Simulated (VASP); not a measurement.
Input:

```xyz
4
Lattice="4.1873 0.0000 0.0000 -2.0936 3.6263 0.0000 0.0000 0.0000 4.8130" Properties=species:S:1:pos:R:3 pbc="T T T"
Ti     0.0000     2.4175     4.5121
Ti     2.0936     1.2088     2.1056
P      0.0000     2.4175     2.1057
P      2.0936     1.2088     4.5122
```

The numbers are results of PBEsol GGA, VASP's PBE PAW potentials (set 64) (plane waves; VASP), not measurements. Run with 400 eV cut-off, 10×10×7 Γ-centred mesh, tetrahedra with Blöchl corrections, potentials Ti_sv P.

Tabulate the total density of states (states/eV per cell) against energy (eV; zero at the valence-band maximum or, without a gap, the Fermi level).

```
E (eV) | DOS (states/eV)
    -9.94 | ###### 1.36
    -9.55 |  0.00
    -9.26 |  0.00
    -8.87 |  0.00
    -8.57 |  0.00
    -8.18 |  0.00
    -7.89 |  0.00
    -7.50 |  0.00
    -7.21 |  0.00
    -6.82 |  0.00
    -6.52 |  0.00
    -6.13 |  0.00
    -5.84 |  0.00
    -5.45 | ### 0.62
    -5.15 | ########### 2.47
    -4.76 | ########### 2.51
    -4.47 | ############# 2.96
    -4.08 | ####### 1.62
    -3.79 | ############ 2.63
    -3.39 | ############################## 6.83
    -3.10 | ############################# 6.59
    -2.71 | ################### 4.25
    -2.42 | ################## 4.09
    -2.02 | ##### 1.17
    -1.73 | #### 0.90
    -1.34 | # 0.24
    -1.05 | ### 0.70
    -0.66 | ####### 1.55
    -0.36 | ########## 2.25
     0.03 | ##################### 4.70
     0.32 | ########## 2.17
     0.71 | ################# 3.96
```
The table stops here because only 21 bands were computed, too few to hold all the empty Ti d states; the DOS goes on at higher energies. The run was not spin-polarised.
Within 2 eV below the Fermi level the largest weight inside VASP's projection spheres is Ti d.

The structure was generated: TiP was put into the wurtzite type (P6_3mc), which need not be its known phase. It was relaxed first, which changed the volume by -38 %. The relaxed cell has space group P6_3/mmc.
